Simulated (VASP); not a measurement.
# Cd2SeS (P4/mmm) in VASP: single point with PBE

Aim: the single point of Cd2SeS with PBE.

Everything below comes from runs of VASP 6.6.1. Logs are shortened: lines on timing, memory, paths and dates and some standing lists are left out, and cuts for length are marked.

## (1) The cell of the first run

It takes space group P4/mmm (No. 123, tetragonal). Conventional cell: a = 3.944 Å, b = 3.944 Å, c = 5.568 Å, α = 90.00°, β = 90.00°, γ = 90.00°. S (site symmetry 4/mmm) has 6 Cd at 2.78 to 2.79 Å within 3.7 Å. Within 3.7 Å of Cd (site symmetry 4/mmm) lie 2 S at 2.78 Å and 4 Se at 2.79 Å. Cd (site symmetry 4/mmm) has 2 Se at 2.78 Å and 4 S at 2.79 Å within 3.7 Å. Se (site symmetry 4/mmm) has 6 Cd at 2.78 to 2.79 Å within 3.7 Å.

## (2) Single point, PBE

INCAR reads:

```
ALGO     = Normal         # electronic algorithm
EDIFF    = 1E-6           # SCF threshold, eV
ENCUT    = 500            # plane-wave cutoff, eV
GGA      = PE             # functional
GGA_COMPAT= F            
ISIF     = 2              # what is computed and relaxed
ISMEAR   = -1             # smearing method
LASPH    = T              # aspherical terms in the spheres
LCHARG   = F              # write CHGCAR
LREAL    = F              # projectors in reciprocal space
LWAVE    = F              # write WAVECAR
NBANDS   = 26             # bands
NELM     = 120            # most SCF steps
PREC     = Accurate       # precision mode
SIGMA    = 0.02           # smearing width, eV
```

KPOINTS reads:

```
k-points
0
Gamma
  5 5 5
```

POSCAR reads:

```
Cd2SeS
1.0
    3.9439015908      0.0000000000      0.0000000000
    0.0000000000      3.9439015908      0.0000000000
    0.0000000000      0.0000000000      5.5677455844
S Cd Se
1 2 1
Direct
    0.0000000000      0.0000000000      0.0000000000
    0.0000000000      0.0000000000      0.5000000000
    0.5000000000      0.5000000000      0.0000000000
    0.5000000000      0.5000000000      0.5000000000
```

Potentials or basis: VASP PAW PBE potentials, release 64 (S, Cd, Se).

Launch:

```sh
cat potpaw_PBE.64/S/POTCAR potpaw_PBE.64/Cd/POTCAR potpaw_PBE.64/Se/POTCAR > POTCAR
mpirun -np 1 vasp_std > vasp.out
```

OUTCAR:

```text
EDIFF = 1E-6
   ENCUT = 500
   GGA = PE
   ISIF = 2
   ISMEAR = -1
   LASPH = T
   LREAL = F
   NELM = 120
   PREC = Accurate

 ion  position               nearest neighbor table
   1  0.000  0.000  0.000-   2 2.78   2 2.78   3 2.79   3 2.79   3 2.79   3 2.79
   2  0.000  0.000  0.500-   1 2.78   1 2.78   4 2.79   4 2.79   4 2.79   4 2.79
   3  0.500  0.500  0.000-   4 2.78   4 2.78   1 2.79   1 2.79   1 2.79   1 2.79
   4  0.500  0.500  0.500-   3 2.78   3 2.78   2 2.79   2 2.79   2 2.79   2 2.79

  LATTYP: Found a simple tetragonal cell.
 ALAT       =     3.9439015908
 C/A-ratio  =     1.4117354240

  Lattice vectors:

 A1 = (   3.9439015908,   0.0000000000,   0.0000000000)
 A2 = (   0.0000000000,   3.9439015908,   0.0000000000)
 A3 = (   0.0000000000,   0.0000000000,   5.5677455844)

Analysis of symmetry for initial positions (statically):
=====================================================================
 Subroutine PRICEL returns:
 Original cell was already a primitive cell.

 Routine SETGRP: Setting up the symmetry group for a
 simple tetragonal supercell.

 Subroutine GETGRP returns: Found 16 space group operations
 (whereof 16 operations were pure point group operations)
 out of a pool of 16 trial point group operations.

The static configuration has the point symmetry D_4h.

Analysis of symmetry for dynamics (positions and initial velocities):
=====================================================================
 Subroutine PRICEL returns:
 Original cell was already a primitive cell.

 Routine SETGRP: Setting up the symmetry group for a
 simple tetragonal supercell.

 Subroutine GETGRP returns: Found 16 space group operations
 (whereof 16 operations were pure point group operations)
 out of a pool of 16 trial point group operations.

The dynamic configuration has the point symmetry D_4h.

 Subroutine INISYM returns: Found 16 space group operations
 (whereof 16 operations are pure point group operations),
 and found     1 'primitive' translations

----------------------------------------------------------------------------------------

                                     Primitive cell

  volume of cell :      86.6027

  direct lattice vectors                    reciprocal lattice vectors
     3.943901591  0.000000000  0.000000000     0.253556022  0.000000000  0.000000000
     0.000000000  3.943901591  0.000000000     0.000000000  0.253556022  0.000000000
     0.000000000  0.000000000  5.567745584     0.000000000  0.000000000  0.179605908

  length of vectors
     3.943901591  3.943901591  5.567745584     0.253556022  0.253556022  0.179605908

  position of ions in fractional coordinates (direct lattice)
     0.000000000  0.000000000  0.000000000
     0.000000000  0.000000000  0.500000000
     0.500000000  0.500000000  0.000000000
     0.500000000  0.500000000  0.500000000

  ion indices of the primitive-cell ions
   primitive index   ion index
                 1           1
                 2           2
                 3           3
                 4           4

----------------------------------------------------------------------------------------

 KPOINTS: k-points

Automatic generation of k-mesh.
 Grid dimensions read from file:
 generate k-points for:    5    5    5

 Generating k-lattice:

  Cartesian coordinates                     Fractional coordinates (reciprocal lattice)
     0.050711204  0.000000000  0.000000000     0.200000000  0.000000000  0.000000000
     0.000000000  0.050711204  0.000000000     0.000000000  0.200000000  0.000000000
     0.000000000  0.000000000  0.035921182     0.000000000  0.000000000  0.200000000

  Length of vectors
     0.050711204  0.050711204  0.035921182

  Shift w.r.t. Gamma in fractional coordinates (k-lattice)
     0.000000000  0.000000000  0.000000000

 Subroutine IBZKPT returns following result:
 ===========================================

 Found     18 irreducible k-points:

 Following reciprocal coordinates:
            Coordinates               Weight
  0.000000  0.000000  0.000000      1.000000
  0.200000  0.000000  0.000000      4.000000
  0.400000  0.000000  0.000000      4.000000
  0.200000  0.200000  0.000000      4.000000
  0.400000  0.200000  0.000000      8.000000
  0.400000  0.400000  0.000000      4.000000
[... 10 lines left out ...]
  0.400000  0.200000  0.400000     16.000000
  0.400000  0.400000  0.400000      8.000000
   k-points           NKPTS =     18   k-points in BZ     NKDIM =     18   number of bands    NBANDS=     26
   number of dos      NEDOS =    301   number of ions     NIONS =      4
   total plane-waves  NPLWV =  37800
   dimension x,y,z NGX =    30 NGY =   30 NGZ =   42
   dimension x,y,z NGXF=    60 NGYF=   60 NGZF=   84
   ions per type =               1   2   1
   NGX,Y,Z   is equivalent  to a cutoff of  12.65, 12.65, 12.54 a.u.
   NGXF,Y,Z  is equivalent  to a cutoff of  25.29, 25.29, 25.08 a.u.
 SYSTEM =  unknown system
   PREC   = accura    normal or accurate (medium, high low for compatibility)
   ISTART =      0    job   : 0-new  1-cont  2-samecut
   ICHARG =      2    charge: 1-file 2-atom 10-const
   ISPIN  =      1    spin polarized calculation?
   LNONCOLLINEAR =      F non collinear calculations
   LSORBIT =      F    spin-orbit coupling
   LASPH  =      T    aspherical Exc in radial PAW
   ENCUT  =  500.0 eV  36.75 Ry    6.06 a.u.   7.19  7.19 10.15*2*pi/ulx,y,z
   NELM   =    120;   NELMIN=  2; NELMDL= -5     # of ELM steps
   EDIFF  = 0.1E-05   stopping-criterion for ELM
   LREAL  =      F    real-space projection
   EDIFFG = 0.1E-04   stopping-criterion for IOM
   NSW    =      0    number of steps for IOM
   IBRION =     -1    ionic relax: 0-MD 1-quasi-New 2-CG
   NFREE  =      0    steps in history (QN), initial steepest desc. (CG)
   ISIF   =      2    stress and relaxation
   ISYM   =      2    0-nonsym 1-usesym 2-fastsym
   POTIM  = 0.5000    time-step for ionic-motion
   TEBEG  =    0.0;   TEEND  =   0.0 temperature during run
   PSTRESS=    0.0 pullay stress
   NELECT =      36.0000    total number of electrons
   NUPDOWN=      -1.0000    fix difference up-down
   EMIN   =  10.00;   EMAX   =-10.00  energy-range for DOS
   EFERMI =   0.00;   METHOD = LEGACY
   ISMEAR =    -1;   SIGMA  =   0.02  broadening in eV -4-tet -1-fermi 0-gaus
   EFERMI_NEDOS =   21; number of points for ismear=-14 and -15
   IALGO  =     38    algorithm
   IMIX   =      4    mixing-type and parameters
     AMIX     =   0.40;   BMIX     =  1.00
     AMIX_MAG =   1.60;   BMIX_MAG =  1.00
  volume/ion in A,a.u.               =      21.65       146.11
  Fermi-wavevector in a.u.,A,eV,Ry     =   1.221795  2.308859 20.310560  1.492784
  Thomas-Fermi vector in A             =   2.356965
   LORBIT       =      0    0 simple, 1 ext, 2 COOP (PROOUT), +10 PAW based schemes
   GGA     = PE    functional components
   LHFCALC =     F    Hartree Fock is set to
   AEXX    =    0.0000 exact exchange contribution
   IVDW    =     0    specifies the selected vdW correction
   LEPSILON=     F    determine dielectric tensor
   LRPA    =     F    only Hartree local field effects (RPA)
 non-spin polarized calculation
  energy-cutoff  :      500.00
  volume of cell :       86.60
 maximum number of plane-waves:      2210
 NGX is ok and might be reduce to    30
   NGX = 15   NGY = 15   NGZ = 21

 number of electron      36.0000023 magnetization

 Free energy of the ion-electron system (eV)
  ---------------------------------------------------
  ext. energy  EPLUGINS =         0.00000000
  ---------------------------------------------------
  free energy    TOTEN  =       -10.98218684 eV

  energy without entropy =      -10.98091884  energy(sigma->0) =      -10.98155284

 E-fermi :   2.8305     XC(G=0): -10.2853

 val. band max:        2.7814953572   @ k =   0.4000   0.0000   0.0000
 cond. band min:       3.1422986114   @ k =   0.4000   0.4000   0.0000
 fundamental gap:      0.3608032542
 Fermi energy:         2.8304527530

 k-point     1 :       0.0000    0.0000    0.0000
  band No.  band energies     occupation
      1     -10.3043      2.00000
      2      -9.2272      2.00000
      3      -5.2403      2.00000
      4      -5.1281      2.00000
      5      -5.0763      2.00000
      6      -5.0731      2.00000
[... 18 lines left out ...]
     25      12.5655      0.00000
     26      13.3645      0.00000

 k-point     2 :       0.2000    0.0000    0.0000
  band No.  band energies     occupation
      1     -10.1031      2.00000
      2      -9.1342      2.00000
      3      -5.2271      2.00000
      4      -5.2171      2.00000
      5      -5.1037      2.00000
      6      -5.0939      2.00000
[... 18 lines left out ...]
     25      11.8067      0.00000
     26      11.9010      0.00000

 k-point     3 :       0.4000    0.0000    0.0000
  band No.  band energies     occupation
      1      -9.6861      2.00000
      2      -9.0165      2.00000
      3      -5.3783      2.00000
      4      -5.2928      2.00000
      5      -5.1605      2.00000
      6      -5.1287      2.00000
[... 18 lines left out ...]
     25       9.7732      0.00000
     26      10.5177      0.00000

 k-point     4 :       0.2000    0.2000    0.0000
  band No.  band energies     occupation
      1      -9.9507      2.00000
      2      -9.0840      2.00000
      3      -5.2961      2.00000
      4      -5.1556      2.00000
      5      -5.1192      2.00000
      6      -5.1052      2.00000
[... 18 lines left out ...]
     25      10.8780      0.00000
     26      11.5150      0.00000
[... 322 lines left out ...]
      1      -9.7233      2.00000
      2      -9.0851      2.00000
      3      -5.3405      2.00000
      4      -5.2711      2.00000
      5      -5.1820      2.00000
      6      -5.1742      2.00000
[... 18 lines left out ...]
     25       9.9162      0.00000
     26      10.1925      0.00000

 k-point    17 :       0.4000    0.2000    0.4000
  band No.  band energies     occupation
      1      -9.5000      2.00000
      2      -8.9146      2.00000
      3      -5.3297      2.00000
      4      -5.2923      2.00000
      5      -5.2149      2.00000
      6      -5.1814      2.00000
[... 18 lines left out ...]
     25      10.2713      0.00000
     26      10.8828      0.00000

 k-point    18 :       0.4000    0.4000    0.4000
  band No.  band energies     occupation
      1      -9.4852      2.00000
      2      -8.9188      2.00000
      3      -5.2253      2.00000
      4      -5.1972      2.00000
      5      -5.1267      2.00000
      6      -5.1181      2.00000
[... 18 lines left out ...]
     25      10.8956      0.00000
     26      11.3306      0.00000

------------------------ aborting loop because EDIFF is reached ----------------------------------------

  FORCE on cell =-STRESS in cart. coord.  units (eV):
  Direction    XX          YY          ZZ          XY          YZ          ZX
  --------------------------------------------------------------------------------------
  -------------------------------------------------------------------------------------
  Total        1.2355139      1.2355139      1.0793883      0.0000000      0.0000000      0.0000000
  in kB       22.8573929     22.8573929     19.9690198      0.0000000      0.0000000      0.0000000
  external PRESSURE =      21.8946018 kB  Pullay stress =       0.0000000 kB

 VOLUME and BASIS-vectors are now :
 -----------------------------------------------------------------------------
  energy-cutoff  :      500.00
  volume of cell :       86.60
      direct lattice vectors                 reciprocal lattice vectors
     3.943901591  0.000000000  0.000000000     0.253556022  0.000000000  0.000000000
     0.000000000  3.943901591  0.000000000     0.000000000  0.253556022  0.000000000
     0.000000000  0.000000000  5.567745584     0.000000000  0.000000000  0.179605908

 POSITION                                       TOTAL-FORCE (eV/Angst)
 -----------------------------------------------------------------------------------
      0.00000      0.00000      0.00000         0.000000      0.000000      0.000000
      0.00000      0.00000      2.78387         0.000000      0.000000      0.000000
      1.97195      1.97195      0.00000         0.000000      0.000000      0.000000
      1.97195      1.97195      2.78387         0.000000      0.000000      0.000000
 -----------------------------------------------------------------------------------
    total drift:                                0.000000      0.000000      0.000000

  FREE ENERGIE OF THE ION-ELECTRON SYSTEM (eV)
  ---------------------------------------------------
  free  energy   TOTEN  =       -10.9821868427 eV

  energy  without entropy=      -10.9809188442  energy(sigma->0) =      -10.98155284
```

Run time: 41 s. Hardware: 1 thread of Intel Xeon 8481C, shared host; peak memory 0.2 GiB.

Results:

```
Free energy            : -10.9822 eV
Pressure               : 2.2 GPa
Band gap on the k mesh : zero (bands 18 and 19 overlap by 0.16 eV)
```

Caveat: semilocal functionals underestimate gaps, and a narrow one can read as zero.

The gap in the log of VASP goes by the Fermi energy; the results here count the filled bands.